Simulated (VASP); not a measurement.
# MgAu (R-3m) in VASP: notebook

The runs below take MgAu through single point, relaxation of cell and atoms, with PBE.

Everything below comes from runs of VASP 6.6.1. Logs are shortened: lines on timing, memory, paths and dates and some standing lists are left out, and cuts for length are marked.

### Step 1. The cell of the first run

Symmetry: R-3m, No. 166, trigonal system. Conventional cell: a = 3.304 Å, b = 3.304 Å, c = 12.418 Å, α = 90.00°, β = 90.00°, γ = 120.00°. Within 3.7 Å of Au (site symmetry -3m) lie 6 Mg at 2.81 Å and 6 Au at 3.30 Å. Mg (site symmetry -3m) has 6 Au at 2.81 Å and 6 Mg at 3.30 Å within 3.7 Å.

### Step 2. Single point, PBE

File INCAR:

```
PREC = Accurate
ENCUT = 520
EDIFF = 1E-6
ISMEAR = 1
SIGMA = 0.2
LREAL = False
LASPH = True
NELM = 100
ALGO = Normal
ISIF = 2
LWAVE = False
LCHARG = False
GGA = PE
NBANDS = 14
```

File KPOINTS:

```
regular mesh
0
Gamma
  12 12 12
```

File POSCAR:

```
MgAu
1.0
    3.9472856705      1.6112225387      1.6112225387
    1.6112225387      3.9472856705      1.6112225387
    1.6112225387      1.6112225387      3.9472856705
Au Mg
1 1
Direct
    0.0000000000      0.0000000000      0.0000000000
    0.5000000000      0.5000000000      0.5000000000
```

Potentials or basis: VASP PAW PBE potentials, release 64 (Au, Mg).

On the command line:

```sh
cat potpaw_PBE.64/Au/POTCAR potpaw_PBE.64/Mg/POTCAR > POTCAR
mpirun -np 1 vasp_std > vasp.out
```

OUTCAR:

```text
PREC = Accurate
   ENCUT = 520
   EDIFF = 1E-6
   ISMEAR = 1
   LREAL = False
   LASPH = True
   NELM = 100
   ISIF = 2
   GGA = PE

 ion  position               nearest neighbor table
   1  0.000  0.000  0.000-   2 2.81   2 2.81   2 2.81   2 2.81   2 2.81   2 2.81
   2  0.500  0.500  0.500-   1 2.81   1 2.81   1 2.81   1 2.81   1 2.81   1 2.81

  LATTYP: Found a trigonal (rhomboedric) cell.
 ALAT       =     4.5577560601
 COS(alpha) =     0.7372958120

  Lattice vectors:

 A1 = (   3.9472856705,   1.6112225387,   1.6112225387)
 A2 = (   1.6112225387,   3.9472856705,   1.6112225387)
 A3 = (   1.6112225387,   1.6112225387,   3.9472856705)

Analysis of symmetry for initial positions (statically):
=====================================================================
 Subroutine PRICEL returns:
 Original cell was already a primitive cell.

 Routine SETGRP: Setting up the symmetry group for a
 trigonal (rhombohedral) supercell.

 Subroutine GETGRP returns: Found 12 space group operations
 (whereof 12 operations were pure point group operations)
 out of a pool of 12 trial point group operations.

The static configuration has the point symmetry D_3d.

Analysis of symmetry for dynamics (positions and initial velocities):
=====================================================================
 Subroutine PRICEL returns:
 Original cell was already a primitive cell.

 Routine SETGRP: Setting up the symmetry group for a
 trigonal (rhombohedral) supercell.

 Subroutine GETGRP returns: Found 12 space group operations
 (whereof 12 operations were pure point group operations)
 out of a pool of 12 trial point group operations.

The dynamic configuration has the point symmetry D_3d.

 Subroutine INISYM returns: Found 12 space group operations
 (whereof 12 operations are pure point group operations),
 and found     1 'primitive' translations

----------------------------------------------------------------------------------------

                                     Primitive cell

  volume of cell :      39.1266

  direct lattice vectors                    reciprocal lattice vectors
     3.947285670  1.611222539  1.611222539     0.331872166 -0.096198457 -0.096198457
     1.611222539  3.947285670  1.611222539    -0.096198457  0.331872166 -0.096198457
     1.611222539  1.611222539  3.947285670    -0.096198457 -0.096198457  0.331872166

  length of vectors
     4.557756060  4.557756060  4.557756060     0.358674533  0.358674533  0.358674533

  position of ions in fractional coordinates (direct lattice)
     0.000000000  0.000000000  0.000000000
     0.500000000  0.500000000  0.500000000

  ion indices of the primitive-cell ions
   primitive index   ion index
                 1           1
                 2           2

----------------------------------------------------------------------------------------

 KPOINTS: regular mesh

Automatic generation of k-mesh.
 Grid dimensions read from file:
 generate k-points for:   12   12   12

 Generating k-lattice:

  Cartesian coordinates                     Fractional coordinates (reciprocal lattice)
     0.027656014 -0.008016538 -0.008016538     0.083333333  0.000000000  0.000000000
    -0.008016538  0.027656014 -0.008016538     0.000000000  0.083333333  0.000000000
    -0.008016538 -0.008016538  0.027656014     0.000000000  0.000000000  0.083333333

  Length of vectors
     0.029889544  0.029889544  0.029889544

  Shift w.r.t. Gamma in fractional coordinates (k-lattice)
     0.000000000  0.000000000  0.000000000

 Subroutine IBZKPT returns following result:
 ===========================================

 Found    189 irreducible k-points:

 Following reciprocal coordinates:
            Coordinates               Weight
  0.000000  0.000000  0.000000      1.000000
  0.083333  0.000000  0.000000      6.000000
  0.166667 -0.000000  0.000000      6.000000
  0.250000  0.000000  0.000000      6.000000
  0.333333  0.000000  0.000000      6.000000
  0.416667 -0.000000 -0.000000      6.000000
[... 16 lines left out ...]
  0.500000  0.166667  0.000000     12.000000
 -0.416667  0.166667  0.000000     12.000000
 [... further k-points ...]
   k-points           NKPTS =    189   k-points in BZ     NKDIM =    189   number of bands    NBANDS=     14
   number of dos      NEDOS =    301   number of ions     NIONS =      2
   total plane-waves  NPLWV =  46656
   dimension x,y,z NGX =    36 NGY =   36 NGZ =   36
   dimension x,y,z NGXF=    72 NGYF=   72 NGZF=   72
   ions per type =               1   1
   NGX,Y,Z   is equivalent  to a cutoff of  13.13, 13.13, 13.13 a.u.
   NGXF,Y,Z  is equivalent  to a cutoff of  26.26, 26.26, 26.26 a.u.
 SYSTEM =  unknown system
   PREC   = accura    normal or accurate (medium, high low for compatibility)
   ISTART =      0    job   : 0-new  1-cont  2-samecut
   ICHARG =      2    charge: 1-file 2-atom 10-const
   ISPIN  =      1    spin polarized calculation?
   LNONCOLLINEAR =      F non collinear calculations
   LSORBIT =      F    spin-orbit coupling
   LASPH  =      T    aspherical Exc in radial PAW
   ENCUT  =  520.0 eV  38.22 Ry    6.18 a.u.   8.47  8.47  8.47*2*pi/ulx,y,z
   NELM   =    100;   NELMIN=  2; NELMDL= -5     # of ELM steps
   EDIFF  = 0.1E-05   stopping-criterion for ELM
   LREAL  =      F    real-space projection
   EDIFFG = 0.1E-04   stopping-criterion for IOM
   NSW    =      0    number of steps for IOM
   IBRION =     -1    ionic relax: 0-MD 1-quasi-New 2-CG
   NFREE  =      0    steps in history (QN), initial steepest desc. (CG)
   ISIF   =      2    stress and relaxation
   ISYM   =      2    0-nonsym 1-usesym 2-fastsym
   POTIM  = 0.5000    time-step for ionic-motion
   TEBEG  =    0.0;   TEEND  =   0.0 temperature during run
   PSTRESS=    0.0 pullay stress
   NELECT =      13.0000    total number of electrons
   NUPDOWN=      -1.0000    fix difference up-down
   EMIN   =  10.00;   EMAX   =-10.00  energy-range for DOS
   EFERMI =   0.00;   METHOD = LEGACY
   ISMEAR =     1;   SIGMA  =   0.20  broadening in eV -4-tet -1-fermi 0-gaus
   EFERMI_NEDOS =   21; number of points for ismear=-14 and -15
   IALGO  =     38    algorithm
   IMIX   =      4    mixing-type and parameters
     AMIX     =   0.40;   BMIX     =  1.00
     AMIX_MAG =   1.60;   BMIX_MAG =  1.00
  volume/ion in A,a.u.               =      19.56       132.02
  Fermi-wavevector in a.u.,A,eV,Ry     =   1.133875  2.142714 17.492645  1.285673
  Thomas-Fermi vector in A             =   2.270579
   LORBIT       =      0    0 simple, 1 ext, 2 COOP (PROOUT), +10 PAW based schemes
   GGA     = PE    functional components
   LHFCALC =     F    Hartree Fock is set to
   AEXX    =    0.0000 exact exchange contribution
   IVDW    =     0    specifies the selected vdW correction
   LEPSILON=     F    determine dielectric tensor
   LRPA    =     F    only Hartree local field effects (RPA)
 non-spin polarized calculation
 Methfessel and Paxton  Order N= 1 SIGMA  =   0.20
  energy-cutoff  :      520.00
  volume of cell :       39.13
 maximum number of plane-waves:      1068
 NGX is ok and might be reduce to    36
   NGX = 17   NGY = 17   NGZ = 17

 number of electron      13.0000001 magnetization

 Free energy of the ion-electron system (eV)
  ---------------------------------------------------
  ext. energy  EPLUGINS =         0.00000000
  ---------------------------------------------------
  free energy    TOTEN  =        -5.50234957 eV

  energy without entropy =       -5.50251246  energy(sigma->0) =       -5.50240386

 E-fermi :   5.5563     XC(G=0): -10.3890

 val. band max:        5.5508076939   @ k =  -0.4167   0.1667   0.1667
 cond. band min:       5.5572826644   @ k =   0.3333   0.1667   0.0833
 fundamental gap:      0.0064749705
 Fermi energy:         5.5563182148

 k-point     1 :       0.0000    0.0000    0.0000
  band No.  band energies     occupation
      1      -2.6636      2.00000
      2       0.3138      2.00000
      3       1.2798      2.00000
      4       1.2798      2.00000
      5       1.6879      2.00000
      6       1.6879      2.00000
      7       6.5059     -0.00000
      8       9.6963      0.00000
      9      16.5152      0.00000
     10      16.5152      0.00000
     11      17.4839      0.00000
     12      18.2513      0.00000
     13      18.2513      0.00000
     14      19.3636      0.00000

 k-point     2 :       0.0833    0.0000    0.0000
  band No.  band energies     occupation
      1      -2.5135      2.00000
      2       0.3763      2.00000
      3       1.2338      2.00000
      4       1.3502      2.00000
      5       1.5850      2.00000
      6       1.6715      2.00000
      7       6.6505     -0.00000
      8       9.8431      0.00000
      9      15.0461      0.00000
     10      16.1104      0.00000
     11      16.8616      0.00000
     12      18.2852      0.00000
     13      18.7827      0.00000
     14      19.4175      0.00000

 k-point     3 :       0.1667   -0.0000    0.0000
  band No.  band energies     occupation
      1      -2.0769      2.00000
      2       0.5311      2.00000
      3       1.1370      2.00000
      4       1.3459      2.00000
      5       1.5204      2.00000
      6       1.6566      2.00000
      7       6.9975     -0.00000
      8      10.2961      0.00000
      9      12.6759      0.00000
     10      15.4702      0.00000
     11      16.0008      0.00000
     12      16.9746      0.00000
     13      18.0792      0.00000
     14      18.8616      0.00000
[... 324 lines left out ...]
 k-point    23 :       0.5000    0.1667    0.0000
  band No.  band energies     occupation
      1       0.1884      2.00000
      2       0.5191      2.00000
      3       1.1486      2.00000
      4       1.1689      2.00000
      5       1.6594      2.00000
      6       3.4642      2.00000
      7       5.8187     -0.06883
      8       7.8109     -0.00000
      9      11.1216      0.00000
     10      11.7630      0.00000
     11      13.4288      0.00000
     12      15.2333      0.00000
     13      17.8063      0.00000
     14      19.0512      0.00000

 k-point    24 :      -0.4167    0.1667    0.0000
  band No.  band energies     occupation
      1       0.2972      2.00000
      2       0.4702      2.00000
      3       1.0842      2.00000
      4       1.1268      2.00000
      5       1.9020      2.00000
      6       4.3602      2.00000
      7       4.6881      2.00000
      8       8.4297     -0.00000
      9      10.8773      0.00000
     10      11.6014      0.00000
     11      12.7304      0.00000
     12      14.5494      0.00000
     13      18.0146      0.00000
     14      19.2043      0.00000

 [... further k-points ...]

------------------------ aborting loop because EDIFF is reached ----------------------------------------

  FORCE on cell =-STRESS in cart. coord.  units (eV):
  Direction    XX          YY          ZZ          XY          YZ          ZX
  --------------------------------------------------------------------------------------
  -------------------------------------------------------------------------------------
  Total       -0.0576121     -0.0576121     -0.0576121     -0.0101320     -0.0101320     -0.0101320
  in kB       -2.3591312     -2.3591312     -2.3591312     -0.4148903     -0.4148903     -0.4148903
  external PRESSURE =      -2.3591312 kB  Pullay stress =       0.0000000 kB

 VOLUME and BASIS-vectors are now :
 -----------------------------------------------------------------------------
  energy-cutoff  :      520.00
  volume of cell :       39.13
      direct lattice vectors                 reciprocal lattice vectors
     3.947285670  1.611222539  1.611222539     0.331872166 -0.096198457 -0.096198457
     1.611222539  3.947285670  1.611222539    -0.096198457  0.331872166 -0.096198457
     1.611222539  1.611222539  3.947285670    -0.096198457 -0.096198457  0.331872166

 POSITION                                       TOTAL-FORCE (eV/Angst)
 -----------------------------------------------------------------------------------
      0.00000      0.00000      0.00000        -0.000000     -0.000000     -0.000000
      3.58487      3.58487      3.58487         0.000000      0.000000      0.000000
 -----------------------------------------------------------------------------------
    total drift:                                0.000000     -0.000000     -0.000000

  FREE ENERGIE OF THE ION-ELECTRON SYSTEM (eV)
  ---------------------------------------------------
  free  energy   TOTEN  =        -5.5023495679 eV

  energy  without entropy=       -5.5025124559  energy(sigma->0) =       -5.50240386
```

Run time: 94 s. Hardware: 1 thread of Intel Xeon Platinum 8488C (Sapphire Rapids), shared host; peak memory 0.29 GiB.

What came out:

- Free energy: -5.5023 eV
- Pressure: -0.2 GPa
- Band gap on the k mesh: zero (an odd number of electrons rules out a gap without spin polarisation)

Levels at points of the mesh, in eV from the Fermi level:
```csv
k point,band 3,band 4,band 5,band 6,band 7,band 8,band 9,band 10,band 11,band 12
"(0.00, 0.00, 0.00)",-4.28,-4.28,-3.87,-3.87,0.95,4.14,10.96,10.96,11.93,12.69
"(0.50, 0.00, 0.00)",-4.49,-4.17,-2.98,-2.16,-1.07,3.24,5.68,7.81,8.12,9.72
"(0.50, 0.50, 0.00)",-4.23,-4.04,-2.97,-1.70,-0.61,0.74,4.30,5.88,9.55,12.19
"(0.50, 0.50, 0.50)",-4.29,-4.29,-4.27,-3.78,-3.78,9.72,9.98,9.98,12.83,12.83
```

Caveat: spin-orbit coupling is left out, which moves the levels of the heavy elements.

(Part 1 of 2 ends here.)
